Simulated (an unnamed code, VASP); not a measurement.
## GeCl2 (1T-GeCl2, 1 layer): VASP beside the unnamed code

One calculation is typed for both programs; each brings its own data sets. How far apart do they land? Of the first pair: The structure shown is the start of the unnamed-code relaxation below; VASP solves that cell, so the two are compared at the walk's first step.

Main program and level: unnamed code; plane waves, with VASP 6.6.1 beside it; PBE.

### 1. Starting point

The cell holds 3 atoms: 2 Cl and 1 Ge. Its edges and angles: a = 3.039 Å, b = 3.039 Å, c = 17.588 Å, α = 90.0°, β = 90.0°, γ = 120.0°. Vacuum lies along c.

### 2. The unnamed code: relaxation, PBE

The unnamed code runs on its default PAW (the set named soft_2) files.

The two programs are compared at the cell with which this relaxation starts, whose forces are those of its first step.

The input, input.yaml:

```yaml
crystal:
  lattice:
    - [3.03854, 0.0, 0.0]
    - [-1.51927, 2.6314528304, 0.0]
    - [0.0, 0.0, 17.5883005154]
  atoms:
    - { symbol: Cl, position: [0.6666666667, 0.3333333333, 0.4264198234] }
    - { symbol: Ge, position: [0.0, 0.0, 0.5] }
    - { symbol: Cl, position: [0.3333333333, 0.6666666667, 0.5735801766] }
kpoints:
  mp_grid: { grid: [12, 12, 1] }
hamiltonian:
  xc: pbe
scf:
  occupations: { method: fermi_dirac, width: 0.05 }
  convergence: { dr2_threshold: 1.0e-08 }
efield:
  axis: 3
  dipole_correction: true
  ramp_position: 0.97
  ramp_width: 0.04
relax:
  f_tol: 0.01
  cell: { fix: [c, alpha, beta] }
output:
  write_potential: true
  write_density: true
  volumetric_format: npy
```

Command:

```bash
$ dft run input.yaml --threads 2 --pin off --max-ram 4096MiB --backend cpu --events-out ev --progress --plain --runs-dir out
```

Numbers of over 12 decimals in the logs are rounded to 6 here.

The program printed:

```text
Warning: relax.cell: scf.convergence.dr2_threshold = 1e-8 eV is looser than the 3e-10 eV advised for a relaxation that steers and ends on the stress (1e-10 eV for each atom of the cell: 3). What an SCF threshold leaves in a stress goes as its square root, and in the free energy as the threshold itself, and one threshold admits the most on a small cell: [figures from the program's tests cut] Set scf.convergence.dr2_threshold to 3e-10 eV or tighter. The threshold is an SCF's pass mark: one that does not reach it within its budget of iterations ends unconverged, or closes short of it on a stop that the run arms, and scf.convergence.dr2_threshold's page says what that costs each kind of run
Engine: dft, aarch64-unknown-linux-gnu
Pseudopotentials: kind: paw
Pseudopotential: Cl, paw, valence charge 7, recommended cutoff 420 eV (normal), Cl.paw
Pseudopotential: Ge, paw, valence charge 14, recommended cutoff 420 eV (normal), Ge.paw
Functional definition: PBE
  parameter kappa = 0.804
  parameter beta = 0.066725
  exchange = pbe_x(kappa = kappa, mu = beta*pi^2/3)
  correlation = pbe_c(beta = beta)
Crystal: 3 atoms, lattice volume = 140.632 Å³
Basis set: ecut = 420 eV, 2723 PW (Γ), exchange–correlation on 48×48×240 points (8 copies of the dense FFT grid, shifted against one another)
Bands: 18, of which v1, the nominal top of the filled ones, is band 14 counted from 1 (13 counted from 0)
Symmetry: 6 space group operations
k-points: 19 of 144 (time reversal used)
Non-local potential: Cl, projectors of the file, l = 0: 2, l = 1: 2, l = 2: 2
Non-local potential: Ge, projectors of the file, l = 0: 2, l = 1: 2, l = 2: 3, l = 3: 1
PAW form: soft (Blöchl's): semilocal exchange-correlation on the pseudo side does not see the compensation charge
PAW one-centre angular grid: Cl, 110 points (default); XC on 64 Gauss nodes
PAW one-centre angular grid: Ge, 590 points (default); XC on 64 Gauss nodes
Initial density: superposition of atomic densities (neutral atoms: chi_scale 0, normalization atom), corrected by the library's trained network
Initial wavefunctions: pseudopotential atomic-orbital guess
Functional: x = pbe(κ = 0.804, μ = 0.219515), c = pbe(β = 0.066725)
SCF iter   1: F=—  HF=-6449.733036 eV  |F-HF|=—  |Δ(HF+E_count)|=         —  Δρ=5.40e-3  dr2=7.83e-2  ethr=1.77e-3  p=-0.000 e·Å  D=-5.81e-4 V/Å  ΔV_dip=0.01 eV  dr2_dipole=9.57e-7  V_vac-E_F(+/−)=1.34/1.33 eV  ⟨swp⟩=9.4  Hψ=2251  notcnv=0
efield: sawtooth ramp at fractional position 0.9700 (set: `efield.ramp_position`, or a place that a band, a saddle search or an elastic batch's reference lends), width 0.0400; the density the first Hamiltonian is built on has a dipole p = -0.000 e·Å; the dipole correction subtracts the counter field D = -5.81e-4 V/Å, which shifts the + side's vacuum level by +0.01 eV against the − side's; the planar-averaged density in the ramp window peaks in size at 5.1e-5 e/Å³
preconditioner: auto → none  [insulator: Δε(μ)=0.805 eV  Ē_g=19.144 eV  σ=0.050 eV  W_gap=1.00  n_scr=10 (ndim 8)  ℏωp=16.6 eV  f_vac=0.664  D(μ)=0.00/eV (n_scr^D=0)  ε∞_Penn≈1.7]
SCF iter   2: F=—  HF=-6449.718122 eV  |F-HF|=—  |Δ(HF+E_count)|=   1.49e-2  Δρ=3.62e-3  dr2=3.35e-2  ethr=2.80e-4  p=0.000 e·Å  D=2.04e-4 V/Å  ΔV_dip=-0.00 eV  dr2_dipole=5.73e-6  V_vac-E_F(+/−)=2.10/2.10 eV  ⟨swp⟩=4.2  Hψ=1029  notcnv=0
SCF iter   3: F=—  HF=-6449.711061 eV  |F-HF|=—  |Δ(HF+E_count)|=   7.06e-3  Δρ=1.94e-3  dr2=3.44e-3  ethr=1.20e-4  p=-0.001 e·Å  D=-1.02e-3 V/Å  ΔV_dip=0.02 eV  dr2_dipole=3.64e-5  V_vac-E_F(+/−)=1.88/1.86 eV  ⟨swp⟩=2.5  Hψ=535  notcnv=0
SCF iter   4: F=—  HF=-6449.711427 eV  |F-HF|=—  |Δ(HF+E_count)|=   3.66e-4  Δρ=7.89e-4  dr2=3.54e-3  ethr=1.23e-5  p=0.004 e·Å  D=4.54e-3 V/Å  ΔV_dip=-0.08 eV  dr2_dipole=9.36e-4  V_vac-E_F(+/−)=1.94/2.02 eV  ⟨swp⟩=3.4  Hψ=687  notcnv=0
SCF iter   5: F=—  HF=-6449.711926 eV  |F-HF|=—  |Δ(HF+E_count)|=   4.99e-4  Δρ=7.75e-4  dr2=7.00e-3  ethr=1.23e-5  p=-0.005 e·Å  D=-6.73e-3 V/Å  ΔV_dip=0.12 eV  dr2_dipole=2.00e-3  V_vac-E_F(+/−)=2.06/1.95 eV  ⟨swp⟩=2.4  Hψ=504  notcnv=0
SCF iter   6: F=—  HF=-6449.711236 eV  |F-HF|=—  |Δ(HF+E_count)|=   6.90e-4  Δρ=2.50e-4  dr2=5.75e-4  ethr=1.23e-5  p=-0.002 e·Å  D=-1.93e-3 V/Å  ΔV_dip=0.03 eV  dr2_dipole=1.64e-4  V_vac-E_F(+/−)=2.03/2.00 eV  ⟨swp⟩=1.7  Hψ=402  notcnv=0
SCF iter   7: F=—  HF=-6449.711188 eV  |F-HF|=—  |Δ(HF+E_count)|=   4.85e-5  Δρ=5.49e-5  dr2=2.12e-5  ethr=2.05e-6  p=-0.000 e·Å  D=-1.65e-4 V/Å  ΔV_dip=0.00 eV  dr2_dipole=4.34e-6  V_vac-E_F(+/−)=2.03/2.02 eV  ⟨swp⟩=1.7  Hψ=401  notcnv=0
[...]
Basis set: ecut = 420 eV, 4667 PW (Γ), exchange–correlation on 54×54×240 points (8 copies of the dense FFT grid, shifted against one another)
iter 1 solved again at ethr=4.31e-7 eV; its pass at ethr=3.10e-3 eV (dr2=1.21e-4 eV) is discarded
SCF iter   1: F=—  HF=-6456.256514 eV  |F-HF|=—  |Δ(HF+E_count)|=         —  Δρ=8.41e-4  dr2=5.22e-5  ethr=4.31e-7  p=-0.000 e·Å  D=-4.22e-6 V/Å  ΔV_dip=0.00 eV  dr2_dipole=2.28e-10  V_vac-E_F(+/−)=5.66/5.66 eV  ⟨swp⟩=3.0  Hψ=2864  notcnv=0
efield: sawtooth ramp at fractional position 0.9700 (set: `efield.ramp_position`, or a place that a band, a saddle search or an elastic batch's reference lends), width 0.0400; the density the first Hamiltonian is built on has a dipole p = -0.000 e·Å; the dipole correction subtracts the counter field D = -4.22e-6 V/Å, which shifts the + side's vacuum level by +0.00 eV against the − side's; the planar-averaged density in the ramp window peaks in size at 9.9e-6 e/Å³
preconditioner: auto → Resta (q_TF=auto, 1.912 Å⁻¹)  ε∞=2.0  [insulator: Δε(μ)=2.617 eV  Ē_g=10.326 eV  σ=0.050 eV  W_gap=1.00  n_scr=28 (ndim 8)  ℏωp=10.2 eV  f_vac=0.656  D(μ)=0.00/eV (n_scr^D=0)  ε∞_Penn≈2.0  vacuum switching on, ρ_ref=7.7e-3 e/Å³]
SCF iter   2: F=—  HF=-6456.279047 eV  |F-HF|=—  |Δ(HF+E_count)|=   2.25e-2  Δρ=4.23e-4  dr2=1.53e-5  ethr=1.86e-7  p=-0.000 e·Å  D=-9.15e-6 V/Å  ΔV_dip=0.00 eV  dr2_dipole=2.03e-10  V_vac-E_F(+/−)=5.67/5.67 eV  ⟨swp⟩=2.2  Hψ=592  notcnv=0
SCF iter   3: F=—  HF=-6456.287387 eV  |F-HF|=—  |Δ(HF+E_count)|=   8.34e-3  Δρ=1.73e-4  dr2=2.21e-6  ethr=5.47e-8  p=-0.000 e·Å  D=-3.66e-6 V/Å  ΔV_dip=0.00 eV  dr2_dipole=3.41e-10  V_vac-E_F(+/−)=5.67/5.67 eV  ⟨swp⟩=2.2  Hψ=589  notcnv=0
SCF iter   4: F=—  HF=-6456.289511 eV  |F-HF|=—  |Δ(HF+E_count)|=   2.12e-3  Δρ=1.57e-5  dr2=8.40e-8  ethr=7.88e-9  p=-0.000 e·Å  D=-1.47e-5 V/Å  ΔV_dip=0.00 eV  dr2_dipole=2.35e-9  V_vac-E_F(+/−)=5.66/5.66 eV  ⟨swp⟩=3.1  Hψ=794  notcnv=0
SCF iter   5: F=—  HF=-6456.289544 eV  |F-HF|=—  |Δ(HF+E_count)|=   3.30e-5  Δρ=3.31e-6  dr2=5.96e-8  ethr=3.57e-11  p=0.000 e·Å  D=1.02e-5 V/Å  ΔV_dip=-0.00 eV  dr2_dipole=1.06e-8  V_vac-E_F(+/−)=5.66/5.66 eV  ⟨swp⟩=13.4  Hψ=2741  notcnv=0
SCF iter   6: F=—  HF=-6456.289545 eV  |F-HF|=—  |Δ(HF+E_count)|=   3.21e-7  Δρ=1.63e-6  dr2=2.22e-8  ethr=2.13e-10  p=-0.000 e·Å  D=-1.77e-5 V/Å  ΔV_dip=0.00 eV  dr2_dipole=4.41e-9  V_vac-E_F(+/−)=5.66/5.66 eV  ⟨swp⟩=2.0  Hψ=624  notcnv=0
SCF iter   7: F=-6456.289545 eV  HF=-6456.289545 eV  |F-HF|=1.35e-8  |Δ(HF+E_count)|=   1.80e-8  Δρ=5.89e-7  dr2=1.21e-9  ethr=3.57e-11  p=-0.000 e·Å  D=-6.56e-6 V/Å  ΔV_dip=0.00 eV  dr2_dipole=9.93e-13  V_vac-E_F(+/−)=5.66/5.66 eV  ⟨swp⟩=8.9  Hψ=2079  notcnv=0
SCF 13 converged in 7 iterations: F = -6456.289545 eV  dr2 = 1.21e-9
relax step  13: F+E_penalty+E_count = -6456.28954476 eV  Δ(F+E_penalty+E_count) = -1.073e-3 eV  max|allowed force component| = 1.852e-3 eV/Å  Δτ_max = 0.0000 Å  P = +0.001 GPa  Ω = 236.395 Å³  fix = [c, alpha, beta]  reactions: c +0.004 GPa  stress off target by 6.04e-5 GPa on what of the cell is left free  SCF on the basis re-selected at this cell (its energy is not comparable with the rows above)  (7 SCF iters)
basis re-selected at this cell: Δ(F+E_penalty+E_count) = -1.073e-3 eV, ΔP = +0.004 GPa vs the last step (what re-selecting the basis moved, of the pressure what is left beyond the Pulay correction that the steps carried, after the strain that the cell walked since its last selection, with what the two solves' SCF thresholds leave and, on support functions, any second-order correction that the steps lacked; it is no measure of the basis error at this ecutwfc). The dense FFT grid was sized anew with the basis: this SCF ran on 27×27×120 points, the steps before it on 25×25×120, so part of this shift can come from that change (see relax.cell in the input reference). [rest of the remark cut]
WARN: The input density's exchange-correlation potential varies sharply where the density is thin. Do not read a vacuum level from v_tot or v_xc, or from such a field of the output density. On a cell that repeats whose density bears no net charge and no dipole along the vacuum's axis use v_es (v_loc + v_h of the components); under efield.dipole_correction with no amplitude use v_es + v_field, which holds any external [...]
SCF converged after 7 iterations
Free energy (F): -6456.289545 eV
Harris-Foulkes:  -6456.289545 eV  (|F-HF|=1.35e-8)
Internal energy: -6456.289545 eV  (E = F + TS)
E sigma→0 (E₀):  -6456.289545 eV
Fermi energy:    -2.367942 eV
Dipole field:    D = -0.000008 V/Å  (p = -0.000010 e·Å, saw-weighted, corrected)
Work function:   Φ+ = 5.6640 eV   Φ− = 5.6639 eV
Levels:          The Fermi level and band energies are counted from a zero that moves with the ramp; work functions are not
--- Per-component energies (eV) ---
  E_band       = -436.898669
  E_kinetic    = 428.133728
  E_local      = -12248.574744  (includes V_loc(G=0)·N_el)
  E_nonlocal   = 468.155688
  E_hartree    = 5756.165648
  E_xc         = -288.240501
  E_vxc        = -306.058901  (∫ρ·V_xc dr)
  E_paw        = -3329.786156  (= ΣΔE_a)
  E_vpaw       = -290.885765  (= ΣTr[D̂ρ^β])
  E_aug_tail   = 0.000509  (compensation charges beyond the density's cutoff)
  E_efield     = 0.000000  (sawtooth field / dipole correction)
  E_vefield    = 0.000038  (∫n·V_field dr)
  E_ewald      = 2757.856284
  E_smearing   = -0.000000  (= −TS)
  E_closure    = 0.000000  (closes the sum)
  Σ components = -6456.289545   (vs F -6456.289545, Δ=0.00e0)
--- Forces (eV/Å), atoms counted from 1 ---
  atom   1  Cl    -0.00000000     0.00000000    -0.00182283
  atom   2  Ge    -0.00000000    -0.00000000    -0.00002968
  atom   3  Cl     0.00000000    -0.00000000     0.00185245
  max |Σ_I F_I| component: 6.00e-8 eV/Å
--- Stress (GPa, compression-positive) ---
        0.000060      -0.000000       0.000000
        0.000000       0.000060       0.000000
        0.000000       0.000000       0.003690
  P = ⅓ Tr σ = 0.0013 GPa (0.013 kbar)
--- Band table (eV; the first three rows and the last of 19) ---
  k-point 0: bands = [... 10 lower, -5.4308, -5.4308, -5.3825, -4.3849, -1.1228, 0.2956, 0.2956, 2.7761]
  k-point 1: bands = [... 10 lower, -5.5195, -5.3735, -5.3488, -4.1972, -0.9129, 0.2346, 0.3688, 2.9002]
  k-point 2: bands = [... 10 lower, -5.7939, -5.3644, -5.3074, -3.9576, -0.5210, 0.2809, 0.5544, 3.1888]
  k-point 18: bands = [... 10 lower, -6.7884, -5.4411, -5.4411, -3.7378, 0.9170, 0.9170, 1.2664, 4.9723]
--- Relaxed structure (11 steps of the walk, 11 accepted, 2 SCFs on fresh bases) ---
  F+E_penalty+E_count = -6456.28954476 eV   max|allowed force component| = 1.852e-3 eV/Å   (the final SCF, on the basis selected at the relaxed cell)
  cell:  # Å, volume = 236.3953 Å³
    - [3.939509, 0, 0]
    - [-1.969755, 3.411715, 0]
    - [0, 0, 17.5883005154]
  atoms:
    - { symbol: Cl, position: [0.666667, 0.333333, 0.416425] }
    - { symbol: Ge, position: [0, 0, 0.500000] }
    - { symbol: Cl, position: [0.333333, 0.666667, 0.583575] }
```

Run time: 29 s. Hardware: 2 threads of Arm Neoverse V2, shared host; peak memory 0.44 GiB.

The column dr2 measures how far the density is from self-consistency, as an energy; F and HF (Harris–Foulkes) agree once it is small.

### 3. VASP: single point, PBE, start cell, pair 1

The same cell, functional, mesh and smearing now go to VASP, with its own data sets.

Lines of VASP's logs that name or quote its potential files are left out.

The input, INCAR:

```
SYSTEM = GeCl2
PREC = Accurate
ENCUT = 410
EDIFF = 1E-06
NELM = 120
ISMEAR = -1
SIGMA = 0.05
LREAL = .FALSE.
ALGO = Normal
GGA = PE
NBANDS = 20
LORBIT = 11
LWAVE = .FALSE.
LCHARG = .FALSE.
ISIF = 2
LDIPOL = .TRUE.
IDIPOL = 3
DIPOL = 0.5 0.5 0.5
LVHAR = .TRUE.
LASPH = .TRUE.
GGA_COMPAT = .FALSE.
EFERMI = MIDGAP
NELMDL = -8
```

The input, POSCAR:

```
GeCl2
1.0
    3.0385400000      0.0000000000      0.0000000000
   -1.5192700000      2.6314530000      0.0000000000
    0.0000000000      0.0000000000     17.5883010000
Cl Ge
2 1
Direct
    0.6666666667      0.3333333333      0.4264198117
    0.3333333333      0.6666666667      0.5735801883
    0.0000000000      0.0000000000      0.4999999716
```

The input, KPOINTS:

```
Automatic mesh
0
Gamma
12 12 1
0 0 0
```

The projector-augmented-wave data sets are Cl and Ge_d (PBE family, release 64).

Command:

```bash
$ mpirun -np 1 vasp_std
```

The program printed:

```text
[banner, memory and clock lines left out]
running    1 mpi-ranks, on    1 nodes
 distrk:  each k-point on    1 cores,    1 groups
 distr:  one band on    1 cores,    1 groups

 POSCAR found type information on POSCAR ClGe
 POSCAR found :  2 types and       3 ions
 LDA part: xc-table for (Slater+PW92), standard interpolation
 POSCAR, INCAR and KPOINTS ok, starting setup
 FFT: planning ... GRIDC
 FFT: planning ... GRID_SOFT
 FFT: planning ... GRID
 WAVECAR not read
 entering main loop
       N       E                     dE             d eps       ncg     rms          rms(c)
DAV:   1     0.266082979129E+03    0.26608E+03   -0.12184E+04   872   0.164E+03
DAV:   2     0.326074685961E+02   -0.23348E+03   -0.22449E+03   976   0.437E+02
DAV:   3    -0.276846891110E+01   -0.35376E+02   -0.34913E+02  1060   0.137E+02
DAV:   4    -0.405127532210E+01   -0.12828E+01   -0.12772E+01   988   0.308E+01
DAV:   5    -0.409676560059E+01   -0.45490E-01   -0.45473E-01  1132   0.523E+00
DAV:   6    -0.409752229282E+01   -0.75669E-03   -0.75667E-03  1180   0.548E-01
DAV:   7    -0.409755060260E+01   -0.28310E-04   -0.28310E-04  1148   0.918E-02
DAV:   8    -0.409755210245E+01   -0.14998E-05   -0.14999E-05  1196   0.195E-02    0.225E+01
DAV:   9    -0.391646528588E+01    0.18109E+00   -0.31480E-01  1024   0.551E+00    0.130E+01
DAV:  10    -0.389463439787E+01    0.21831E-01   -0.28023E-01  1040   0.403E+00    0.109E+00
DAV:  11    -0.388892042222E+01    0.57140E-02   -0.40379E-02   964   0.169E+00    0.307E-01
DAV:  12    -0.388897177811E+01   -0.51356E-04   -0.22327E-03  1044   0.455E-01    0.984E-02
DAV:  13    -0.388894201067E+01    0.29767E-04   -0.24711E-04  1004   0.190E-01    0.257E-02
DAV:  14    -0.388894665948E+01   -0.46488E-05   -0.45242E-05  1112   0.737E-02    0.109E-02
DAV:  15    -0.388895457099E+01   -0.79115E-05   -0.16624E-05   996   0.386E-02    0.612E-03
DAV:  16    -0.388896402803E+01   -0.94570E-05   -0.10663E-05   880   0.127E-02    0.461E-03
DAV:  17    -0.388896826410E+01   -0.42361E-05   -0.45090E-06   832   0.669E-03    0.425E-03
DAV:  18    -0.388897246371E+01   -0.41996E-05   -0.12744E-06   760   0.552E-03    0.893E-04
DAV:  19    -0.388898269470E+01   -0.10231E-04   -0.71379E-07   764   0.238E-03    0.891E-04
DAV:  20    -0.388898697559E+01   -0.42809E-05   -0.81278E-08   756   0.142E-03    0.372E-04
DAV:  21    -0.388899136420E+01   -0.43886E-05   -0.26804E-07   688   0.163E-03    0.288E-04
DAV:  22    -0.388899180438E+01   -0.44018E-06   -0.27498E-08   760   0.661E-04
   1 F= -.38889918E+01 E0= -.38889857E+01  d E =-.122393E-04
```

(Continued in part 2 of 2.)

[Lines on the potential files, build, host, timing and source positions are cut from VASP's logs without a mark.]

[Logs are printed without paths, hosts, clocks, repeated set-up lines and the standing remarks that a program may print on its own settings, such as how far it seeks lower states.]

[Hosts, paths, dates, database ids (printed as entryN), source tags and the programs' standing remarks are cut or masked in the printed files.]

[VASP runs that did not converge can be left out without a line of their own.]
